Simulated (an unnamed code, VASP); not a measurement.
# Cross-check of TeIrSe (1T-IrSeTe bilayer, like faces together) between VASP and the unnamed code

Aim: how closely do two programs agree when they are given the same cell, functional and k mesh? Of the first pair: The structure shown is the start of the unnamed-code relaxation below; VASP solves that cell, so the two are compared at the walk's first step.

Main program and level: unnamed code; plane waves, with VASP 6.6.1 beside it; PBE with D3(BJ).

### Step 1. The structure

The cell holds 6 atoms: 2 Te, 2 Ir and 2 Se. Its edges and angles: a = 3.685 Å, b = 3.685 Å, c = 48.806 Å, α = 90.0°, β = 90.0°, γ = 120.0°. Vacuum lies along c.

As a file:

```cif
data_structure
_symmetry_space_group_name_H-M 'P 1'
_symmetry_Int_Tables_number 1
_cell_length_a 3.6853
_cell_length_b 3.6853
_cell_length_c 48.8057
_cell_angle_alpha 90.000
_cell_angle_beta 90.000
_cell_angle_gamma 120.000
_cell_volume 574.05
loop_
_atom_site_label
_atom_site_type_symbol
_atom_site_fract_x
_atom_site_fract_y
_atom_site_fract_z
_atom_site_occupancy
Te1 Te 0.66667 0.33333 0.40876 1
Te2 Te 0.00000 0.00000 0.59124 1
Ir3 Ir 0.00000 0.00000 0.44178 1
Ir4 Ir 0.33333 0.66667 0.55822 1
Se5 Se 0.33333 0.66667 0.46824 1
Se6 Se 0.66667 0.33333 0.53176 1
```

### Step 2. The unnamed code: relaxation, PBE with D3(BJ)

The unnamed code runs on its default PAW (the set named soft_2) files.

The two programs are compared at the cell with which this relaxation starts, whose forces are those of its first step.

File input.yaml:

```yaml
crystal:
  lattice:
    - [3.685307, 0.0, 0.0]
    - [-1.8426535, 3.1915694827, 0.0]
    - [0.0, 0.0, 48.8056580363]
  atoms:
    - { symbol: Te, position: [0.6666666667, 0.3333333333, 0.4087640819] }
    - { symbol: Ir, position: [0.0, 0.0, 0.4417794008], spin: 1.0 }
    - { symbol: Se, position: [0.3333333333, 0.6666666667, 0.4682413871] }
    - { symbol: Te, position: [0.0, 0.0, 0.5912359181] }
    - { symbol: Ir, position: [0.3333333333, 0.6666666667, 0.5582205992], spin: 1.0 }
    - { symbol: Se, position: [0.6666666667, 0.3333333333, 0.5317586129] }
  periodic: [true, true, false]
magnetization:
  spin_polarized: true
kpoints:
  mp_grid: { grid: [12, 12, 1] }
hamiltonian:
  xc: pbe
  dispersion: d3bj
scf:
  occupations: { method: fermi_dirac, width: 0.05 }
  convergence: { dr2_threshold: 1.0e-09 }
relax:
  f_tol: 0.004
  max_steps: 90
  cell: {}
output:
  write_potential: true
  write_density: true
  volumetric_format: npy
```

Run with:

```console
$ dft run input.yaml --threads 4 --pin off --max-ram 12288MiB --backend cpu --events-out ev --progress --plain --runs-dir out
```

Numbers of over 12 decimals in the logs are rounded to 6 here.

Output:

```text
Warning: relax.cell: scf.convergence.dr2_threshold = 1e-9 eV is looser than the 1.67867898629e-10 eV advised for a relaxation that steers and ends on the stress (1e-10 eV for each atom of the cell: 6, times the square of relax.cell.stress_2d_tol = 0.05 N/m over 18.9 Å (the atoms' height at the walk's start and 5 Å past either face), 2.645e-2 GPa, over a crystal's default 0.05). What an SCF threshold leaves in a stress goes as its square root, and in the free energy as the threshold itself, and one threshold admits the most on a small cell: [figures from the program's tests cut] Set scf.convergence.dr2_threshold to 1.67867898629e-10 eV or tighter. [rest of the remark cut]
Engine: dft, aarch64-unknown-linux-gnu
Pseudopotentials: kind: paw
Pseudopotential: Te, paw, valence charge 16, recommended cutoff 420 eV (normal), Te.paw
Pseudopotential: Ir, paw, valence charge 17, recommended cutoff 420 eV (normal), Ir.paw
Pseudopotential: Se, paw, valence charge 16, recommended cutoff 420 eV (normal), Se.paw
Functional definition: PBE
  parameter kappa = 0.804
  parameter beta = 0.066725
  exchange = pbe_x(kappa = kappa, mu = beta*pi^2/3)
  correlation = pbe_c(beta = beta)
Crystal: 6 atoms, lattice volume = 574.048 Å³
Basis set: ecut = 420 eV, 11239 PW (Γ), exchange–correlation on 50×50×720 points (8 copies of the dense FFT grid, shifted against one another)
Bands: 60, of which v1, the nominal top of the filled ones, is band 49 counted from 1 (48 counted from 0)
Symmetry: 6 space group operations
Space group: P3m1 (ITA 156), of the structure as read, at distance tolerance 8.3e-5 Å
Magnetic group: BNS 156.49 (UNI 1279), of the structure as read, at distance tolerance 8.3e-5 Å
k-points: 19 of 144 (time reversal used)
Non-local potential: Te, projectors of the file, l = 0: 2, l = 1: 2, l = 2: 2, l = 3: 2
Non-local potential: Ir, projectors of the file, l = 0: 3, l = 1: 2, l = 2: 2, l = 3: 1
Non-local potential: Se, projectors of the file, l = 0: 2, l = 1: 2, l = 2: 3, l = 3: 1
PAW form: soft (Blöchl's): semilocal exchange-correlation on the pseudo side does not see the compensation charge
PAW one-centre angular grid: Te, 590 points (default); XC on 64 Gauss nodes
PAW one-centre angular grid: Ir, 590 points (default); XC on 64 Gauss nodes
PAW one-centre angular grid: Se, 590 points (default); XC on 64 Gauss nodes
Initial density: superposition of atomic densities (neutral atoms: chi_scale 0, normalization atom)
Starting moments: Σ|m| = 2 μB on 2 of 6 sites
Initial wavefunctions: pseudopotential atomic-orbital guess
Functional: x = pbe(κ = 0.804, μ = 0.219515), c = pbe(β = 0.066725)
iter 1 solved again at ethr=2.89e-3 eV; its pass at ethr=3.10e-3 eV (dr2=2.83e0 eV) is discarded
SCF iter   1: F=—  HF=-48770.510041 eV  |F-HF|=—  |Δ(HF+E_count)|=         —  Δρ=1.08e-2 (↑1.04e-2 ↓1.08e-2)  dr2=2.92e0  dr2_m=1.07e-1  M=1.233 μB ∫|m|=1.296 μB  β_m=0.30  ethr=2.89e-3  ⟨swp⟩=2.0  Hψ=17722  notcnv=0
Mixer restart at iter 1: flushing history
preconditioner: auto → LDOS  [metal: Δε(μ)=0.012 eV  Ē_g=9.016 eV  σ=0.050 eV  W_gap=0.06  n_scr=72 (ndim 8)  ℏωp=10.0 eV  f_vac=0.735  D(μ)=5.44/eV (n_scr^D=20)]
spin=Collinear: LDOS preconditioning applied to the charge; magnetization (m = ρ↑ − ρ↓) channel mixes plain (no charge-response kernel on spin).
SCF iter   2: F=—  HF=-48771.037082 eV  |F-HF|=—  |Δ(HF+E_count)|=   5.27e-1  Δρ=8.05e-3 (↑7.74e-3 ↓8.05e-3)  dr2=1.30e0  dr2_m=7.97e-2  M=1.107 μB ∫|m|=1.162 μB  β_m=0.60  ethr=2.89e-3  ⟨swp⟩=3.4  Hψ=4071  notcnv=0  defer=22
SCF iter   3: F=—  HF=-48771.879846 eV  |F-HF|=—  |Δ(HF+E_count)|=   8.43e-1  Δρ=2.79e-3 (↑2.79e-3 ↓2.11e-3)  dr2=3.87e-2  dr2_m=2.67e-2  M=0.622 μB ∫|m|=0.668 μB  β_m=0.69  ethr=1.33e-3  ⟨swp⟩=4.1  Hψ=4173  notcnv=0  defer=148
SCF iter   4: F=—  HF=-48771.988751 eV  |F-HF|=—  |Δ(HF+E_count)|=         —  Δρ=2.77e-3 (↑2.62e-3 ↓2.77e-3)  dr2=5.26e-3  dr2_m=3.76e-2  M=0.125 μB ∫|m|=0.157 μB  β_m=0.69  ethr=3.95e-5  ⟨swp⟩=3.3  Hψ=5207  notcnv=0  defer=192
SCF iter   5: F=—  HF=-48771.983644 eV  |F-HF|=—  |Δ(HF+E_count)|=   5.11e-3  Δρ=7.31e-4 (↑7.31e-4 ↓7.26e-4)  dr2=1.01e-3  dr2_m=2.38e-3  M=0.046 μB ∫|m|=0.059 μB  β_m=0.79  ethr=5.37e-6  ⟨swp⟩=3.3  Hψ=5011  notcnv=0  defer=192
[...]
SCF 9 converged in 10 iterations: F = -48772.067545 eV  dr2 = 9.86e-11
relax step   9: F+E_penalty+E_count = -48772.06754544 eV  Δ(F+E_penalty+E_count) = -5.977e-4 eV  max|allowed force component| = 7.013e-4 eV/Å  Δτ_max = 0.0000 Å  P = -0.009 N/m  Ω = 586.949 Å³  fix = [c, alpha, beta]  reactions: c -0.000 N/m  stress off target by 8.57e-3 N/m on what of the cell is left free  SCF on the basis re-selected at this cell (its energy is not comparable with the rows above)  (10 SCF iters)
basis re-selected at this cell: Δ(F+E_penalty+E_count) = -5.977e-4 eV, ΔP = -0.005 N/m vs the last step (what re-selecting the basis moved, of the pressure what is left beyond the Pulay correction that the steps carried, after the strain that the cell walked since its last selection, with what the two solves' SCF thresholds leave and, on support functions, any second-order correction that the steps lacked; it is no m [...]
WARN: The output density's exchange-correlation potential varies sharply where the density is thin. Do not read a vacuum level from v_tot or v_xc, or from such a field of the output density. On a cell that repeats whose density bears no net charge and no dipole along the vacuum's axis use v_es (v_loc + v_h of the components); under efield.dipole_correction with no amplitude use v_es + v_field, which holds any externa [...]
SCF converged after 10 iterations
an eigenvalue changed by more than its tolerance at an iteration that met the thresholds in force, so the SCF went on 2 times, its first undamped step at iteration 7: the last check found none over its tolerance
Magnetization: 0.0000 μB (49.0000 up, 49.0000 down)
Absolute magnetization: 0.0000 μB (∫|ρ↑−ρ↓|, with the PAW one-centre terms)
Spin contamination: 0.0000 ħ² per cell (⟨S²⟩ above its minimum at these occupations)
Per-site moments (μB) at R_I (Å): [(9.859227520595349e-10, 1.098601), (7.040908141573348e-10, 1.028239), (8.941703443575737e-10, 1.028239), (5.891268005930033e-10, 1.096189), (7.897100586283489e-10, 1.030823), (5.084345321849344e-10, 1.030823)]
Free energy (F): -48772.067545 eV
Harris-Foulkes:  -48772.067545 eV  (|F-HF|=8.73e-10)
Internal energy: -48772.022936 eV  (E = F + TS)
E sigma→0 (E₀):  -48772.045241 eV
Entropy (-TS):   -0.044609 eV (-7.435 meV/atom)
Fermi energy:    -4.782744 eV
--- Per-component energies (eV) ---
  E_band       = -3316.095248
  E_kinetic    = 1847.687305
  E_local      = -645415.170109  (includes V_loc(G=0)·N_el)
  E_nonlocal   = -1661.099202
  E_hartree    = 321854.851950
  E_xc         = -992.394574
  E_vxc        = -1004.154100  (∫ρ·V_xc dr)
  E_paw        = -31598.527350  (= ΣΔE_a)
  E_vpaw       = -793.065810  (= ΣTr[D̂ρ^β])
  E_aug_tail   = -0.001402  (compensation charges beyond the density's cutoff)
  E_ewald      = 307195.045684
  E_disp       = -2.415237  (pairwise vdW)
  E_smearing   = -0.044609  (= −TS)
  E_closure    = -0.000000  (closes the sum)
  Σ components = -48772.067545   (vs F -48772.067545, Δ=0.00e0)
--- Forces (eV/Å), atoms counted from 1 ---
  atom   1  Te     0.00000000     0.00000000     0.00021682
  atom   2  Ir    -0.00000000    -0.00000000    -0.00006096
  atom   3  Se    -0.00000000    -0.00000000     0.00043994
  atom   4  Te     0.00000000     0.00000000    -0.00025927
  atom   5  Ir    -0.00000000    -0.00000000     0.00036493
  atom   6  Se    -0.00000000    -0.00000000    -0.00070132
  max |Σ_I F_I| component: 1.30e-7 eV/Å
--- 2D stress c σ (N/m, compression-positive) ---
       -0.008568      -0.000000      -0.000000
       -0.000000      -0.008568       0.000000
       -0.000000       0.000000      -0.000000
  P = ½ c Tr σ = -0.0086 N/m
--- Band table (eV; the first three rows and the last of 38) ---
  k-point 0 ↑: bands = [... 45 lower, -4.7503, -4.7503, -4.5148, -4.5148, -4.3634, -1.5368, -1.5368, -1.2944, ... 7 higher]
  k-point 1 ↑: bands = [... 45 lower, -5.3051, -4.7069, -4.6424, -4.4686, -3.8977, -2.1121, -1.8948, -1.7100, ... 7 higher]
  k-point 2 ↑: bands = [... 45 lower, -5.5331, -4.7818, -4.6997, -4.4492, -4.0114, -2.8889, -2.5221, -2.0044, ... 7 higher]
  k-point 18 ↓: bands = [... 45 lower, -6.3438, -5.4725, -5.4065, -5.0934, -5.0417, -3.4846, -3.4312, -2.3141, ... 7 higher]
  the weakly bound empty levels are not read free of the cell's end (no_gap_told)
--- Relaxed structure (8 steps of the walk, 8 accepted, 1 SCFs on fresh bases) ---
  F+E_penalty+E_count = -48772.06754544 eV   max|allowed force component| = 7.013e-4 eV/Å   (the final SCF, on the basis selected at the relaxed cell)
  cell:  # Å, volume = 586.9494 Å³
    - [3.726490, 0.0, 0]
    - [-1.863245, 3.227235, 0]
    - [0, 0, 48.8056580363]
  atoms:
    - { symbol: Te, position: [0.666667, 0.333333, 0.414732] }
    - { symbol: Ir, position: [0, 0, 0.446895] }
    - { symbol: Se, position: [0.333333, 0.666667, 0.472688] }
    - { symbol: Te, position: [0, 0, 0.585217] }
    - { symbol: Ir, position: [0.333333, 0.666667, 0.553257] }
    - { symbol: Se, position: [0.666667, 0.333333, 0.527211] }
```

Elapsed: 5.3 min, on 4 threads of Arm Neoverse V2, shared host; peak memory 1.6 GiB.

(Part 1 of 2 ends here.)

[Lines on the potential files, build, host, timing and source positions are cut from VASP's logs without a mark.]

[Logs are printed without paths, hosts, clocks, repeated set-up lines and the standing remarks that a program may print on its own settings, such as how far it seeks lower states.]

[Hosts, paths, dates, database ids (printed as entryN), source tags and the programs' standing remarks are cut or masked in the printed files.]

[VASP runs that did not converge can be left out without a line of their own.]
